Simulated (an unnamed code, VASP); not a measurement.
**Cross-check of TeWS between VASP and the unnamed code**

One calculation is typed for both programs; each brings its own data sets. How far apart do they land? The cell is taken from a series of runs on this material, whose earlier steps may have relaxed, scaled, displaced or heated it; both programs get it as it stands.

Program: the unnamed code. Level of theory: plane waves, with VASP 6.6.1 beside it; PBEsol. Results are calculated unless marked as measured.

**1. The structure**

The cell holds 3 atoms: 1 W, 1 S and 1 Te. Cell: a = 3.482 Å, b = 3.482 Å, c = 30.400 Å, α = 90.0°, β = 90.0°, γ = 120.0°. Vacuum lies along c.

**2. The unnamed code: zone-centre phonons, PBEsol**

The unnamed code runs on its PAW soft_1 files.

Second derivatives magnify differences that forces hide, and they need a tight electronic threshold.

input.yaml reads:

```yaml
crystal:
  lattice:
    - [3.4822537329, 0.0, 0.0]
    - [-1.7411268664, 3.0157201951, 0.0]
    - [0.0, 0.0, 30.4]
  atoms:
    - { symbol: W, position: [0.3333333333, 0.6666666667, 0.3324583981] }
    - { symbol: S, position: [0.6666666667, 0.3333333333, 0.3791109571] }
    - { symbol: Te, position: [0.6666666667, 0.3333333333, 0.2719832762] }
  periodic: [true, true, false]
kpoints:
  mp_grid: { grid: [9, 9, 1] }
hamiltonian:
  xc: pbesol
  pseudopotentials: { kind: paw, paw: { folder: soft_1 }, xc_functional: pbe }
scf:
  occupations: { method: fixed }
output:
  eigenvalues: true
phonons:
  method: dfpt
```

Run with:

```
> dft run input.yaml --threads 4 --pin off --max-ram 16384MiB --backend cpu --events-out ev --progress --plain --runs-dir out
```

Numbers of over 12 decimals in the logs are rounded to 6 here.

The program printed:

```text
Engine: dft, aarch64-unknown-linux-gnu
Pseudopotentials: kind: paw
Pseudopotential: W, paw, valence charge 14, recommended cutoff 420 eV (normal), soft_1/W.paw
Pseudopotential: S, paw, valence charge 6, recommended cutoff 420 eV (normal), soft_1/S.paw
Pseudopotential: Te, paw, valence charge 16, recommended cutoff 420 eV (normal), soft_1/Te.paw
Functional definition: PBEsol
  exchange = pbesol_x
  correlation = pbesol_c
Crystal: 3 atoms, lattice volume = 319.246 Å³
Basis set: ecut = 420 eV, 6215 PW (Γ), exchange–correlation on 48×48×432 points (8 copies of the dense FFT grid, shifted against one another)
Bands: 22, of which v1, the nominal top of the filled ones, is band 18 counted from 1 (17 counted from 0)
Symmetry: 6 space group operations
k-points: 25 of 81 (irreducible under 2 space group operations, time reversal used)
Non-local potential: W, projectors of the file, l = 0: 3, l = 1: 2, l = 2: 2, l = 3: 1
Non-local potential: S, projectors of the file, l = 0: 2, l = 1: 2, l = 2: 1
Non-local potential: Te, projectors of the file, l = 0: 2, l = 1: 2, l = 2: 2, l = 3: 1
PAW form: soft (Blöchl's): semilocal exchange-correlation on the pseudo side does not see the compensation charge
PAW frozen core: W, regenerated for the run's functional, and the local potential with it (the file was generated under x = pbe(κ = 0.804, μ = 0.219515), c = pbe(β = 0.066725))
PAW frozen core: S, regenerated for the run's functional, and the local potential with it (the file was generated under x = pbe(κ = 0.804, μ = 0.219515), c = pbe(β = 0.066725))
PAW frozen core: Te, regenerated for the run's functional, and the local potential with it (the file was generated under x = pbe(κ = 0.804, μ = 0.219515), c = pbe(β = 0.066725))
PAW one-centre angular grid: W, 590 points (default); XC on 64 Gauss nodes
PAW one-centre angular grid: S, 110 points (default); XC on 64 Gauss nodes
PAW one-centre angular grid: Te, 590 points (default); XC on 64 Gauss nodes
Initial density: superposition of atomic densities (neutral atoms: chi_scale 0, normalization atom)
Initial wavefunctions: pseudopotential atomic-orbital guess
Functional: x = pbesol(κ = 0.804, μ = 0.123457), c = pbesol(β = 0.046)
SCF iter   1: F=—  HF=-18045.552426 eV  |F-HF|=—  |Δ(HF+E_count)|=         —  Δρ=1.65e-2  dr2=2.49e0  ethr=3.10e-3  ⟨swp⟩=7.9  Hψ=3368  notcnv=0  defer=45
preconditioner: auto → Resta (q_TF=auto, 1.896 Å⁻¹)  ε∞=2.3  [insulator: Δε(μ)=0.483 eV  Ē_g=7.847 eV  n_scr=18 (ndim 8)  ℏωp=8.8 eV  f_vac=0.755  ε∞_Penn≈2.3  vacuum switching on, ρ_ref=4.5e-3 e/Å³]
SCF iter   2: F=—  HF=-18045.491349 eV  |F-HF|=—  |Δ(HF+E_count)|=   6.11e-2  Δρ=1.17e-2  dr2=4.06e0  ethr=3.10e-3  ⟨swp⟩=6.2  Hψ=1679  notcnv=0  defer=40
SCF iter   3: F=—  HF=-18045.152246 eV  |F-HF|=—  |Δ(HF+E_count)|=   3.39e-1  Δρ=6.73e-3  dr2=3.57e-1  ethr=3.10e-3  ⟨swp⟩=4.3  Hψ=1046  notcnv=0  defer=47
SCF iter   4: F=—  HF=-18045.110057 eV  |F-HF|=—  |Δ(HF+E_count)|=   4.22e-2  Δρ=2.62e-3  dr2=3.06e-2  ethr=9.93e-4  ⟨swp⟩=3.2  Hψ=955  notcnv=0  defer=46
SCF iter   5: F=—  HF=-18045.109083 eV  |F-HF|=—  |Δ(HF+E_count)|=   9.74e-4  Δρ=1.27e-3  dr2=5.25e-3  ethr=8.51e-5  ⟨swp⟩=4.1  Hψ=1315  notcnv=0  defer=50
SCF iter   6: F=—  HF=-18045.108411 eV  |F-HF|=—  |Δ(HF+E_count)|=   6.72e-4  Δρ=4.49e-4  dr2=5.83e-4  ethr=1.46e-5  ⟨swp⟩=3.7  Hψ=1193  notcnv=0  defer=50
SCF iter   7: F=—  HF=-18045.108480 eV  |F-HF|=—  |Δ(HF+E_count)|=   6.90e-5  Δρ=1.13e-4  dr2=3.93e-5  ethr=1.62e-6  ⟨swp⟩=2.9  Hψ=1082  notcnv=0  defer=50
SCF iter   8: F=—  HF=-18045.108505 eV  |F-HF|=—  |Δ(HF+E_count)|=   2.53e-5  Δρ=2.75e-5  dr2=3.69e-6  ethr=1.09e-7  ⟨swp⟩=3.4  Hψ=1053  notcnv=0  defer=50
SCF iter   9: F=—  HF=-18045.108588 eV  |F-HF|=—  |Δ(HF+E_count)|=   8.28e-5  Δρ=5.94e-6  dr2=1.70e-7  ethr=1.03e-8  ⟨swp⟩=3.4  Hψ=1076  notcnv=0  defer=48
SCF iter  10: F=—  HF=-18045.108588 eV  |F-HF|=—  |Δ(HF+E_count)|=   1.27e-7  Δρ=1.46e-6  dr2=8.13e-9  ethr=4.74e-10  ⟨swp⟩=3.0  Hψ=1135  notcnv=0  defer=48
SCF iter  11: F=—  HF=-18045.108588 eV  |F-HF|=—  |Δ(HF+E_count)|=   1.09e-9  Δρ=3.85e-7  dr2=1.47e-9  ethr=2.26e-11  ⟨swp⟩=3.8  Hψ=1353  notcnv=0  defer=48
SCF iter  12: F=—  HF=-18045.108588 eV  |F-HF|=—  |Δ(HF+E_count)|=  7.93e-10  Δρ=1.72e-7  dr2=8.21e-10  ethr=4.07e-12  ⟨swp⟩=2.8  Hψ=980  notcnv=0  defer=48
SCF iter  13: F=-18045.108588 eV  HF=-18045.108588 eV  |F-HF|=1.46e-11  |Δ(HF+E_count)|=  4.37e-11  Δρ=6.14e-8  dr2=1.46e-11  ethr=1.00e-12  ⟨swp⟩=20.0  Hψ=6395  notcnv=0
SCF 1 converged in 13 iterations: F = -18045.108588 eV  dr2 = 1.46e-11
  greatest PAW one-centre occupation: 0.999 electrons in one spin orbital (limit 2), on the W atom at site 0 (counted from 0), in its partial waves of l = 0
DFPT response loops at Γ: preconditioner auto → none (the input reference at scf.mixing.eps_inf says where Resta's filter doesn't serve); β = 0.50; Broyden in place of MSR1
SCF converged after 13 iterations
Free energy (F): -18045.108588 eV
Harris-Foulkes:  -18045.108588 eV  (|F-HF|=1.46e-11)
Internal energy: -18045.108588 eV  (E = F + TS)
E sigma→0 (E₀):  -18045.108588 eV
Fermi energy:    -4.819990 eV
--- Per-component energies (eV) ---
  E_band       = -1023.945416
  E_kinetic    = 697.858518
  E_local      = -70223.572247  (includes V_loc(G=0)·N_el)
  E_nonlocal   = 81.052562
  E_hartree    = 34702.905275
  E_xc         = -473.999836
  E_vxc        = -413.791386  (∫ρ·V_xc dr)
  E_paw        = -13637.654431  (= ΣΔE_a)
  E_vpaw       = -571.303653  (= ΣTr[D̂ρ^β])
  E_aug_tail   = 0.000236  (compensation charges beyond the density's cutoff)
  E_ewald      = 30807.642716
  E_core_change = 0.658618  (= ΣΔE_core)
  E_smearing   = -0.000000  (= −TS)
  E_closure    = -0.000000  (closes the sum)
  Σ components = -18045.108588   (vs F -18045.108588, Δ=0.00e0)
--- Band table (eV; the first three rows and the last of 25) ---
  k-point 0: bands = [... 14 lower, -7.3880, -6.4810, -6.4810, -4.8200, -2.7235, -2.7235, -1.9525, -1.9525]
  k-point 1: bands = [... 14 lower, -7.4542, -6.6578, -6.6394, -5.0114, -2.9188, -2.6186, -2.6122, -2.0794]
  k-point 2: bands = [... 14 lower, -8.1928, -6.8641, -6.8069, -5.6118, -3.5000, -2.9601, -2.5531, -1.7474]
  k-point 24: bands = [... 14 lower, -8.4783, -8.0351, -6.8106, -5.8779, -3.6765, -3.4158, -2.3842, -1.3390]
--- Phonons (Γ-DFPT): 6 representative perturbations + reference, on 25 of 81 k-points (Σ response iterations 29) ---
  k mesh reduced under 2 symmetry operations, with k and −k counted as one. Each operation leaves every solved perturbation unchanged. A smaller set is not used because it would not reduce the number of displacements times k-points to solve
  ASR residual: 5.930e-5 → 0.000e0 eV/Å²; symmetrization residual: 1.577e-5 eV/Å²
  ASR residual per site (eV/Å²): 2.09e-5 2.66e-5 5.93e-5
  Γ frequencies (cm⁻¹): 0.00 0.00 0.00 150.58 150.58 215.74 295.51 295.51 371.33
  non-analytic LO–TO correction: not included (Born effective charges unavailable; polar crystals: no LO–TO splitting at Γ)
```

Elapsed: 36 s, on 4 threads of Arm Neoverse V2, shared host; peak memory 1.1 GiB.

(Continued in part 2 of 3.)

[Lines on the potential files, build, host, timing and source positions are cut from VASP's logs without a mark.]

[Logs are printed without paths, hosts, clocks, repeated set-up lines and the standing remarks that a program may print on its own settings, such as how far it seeks lower states.]

[Hosts, paths, dates, database ids (printed as entryN), source tags and the programs' standing remarks are cut or masked in the printed files.]

[VASP runs that did not converge can be left out without a line of their own.]
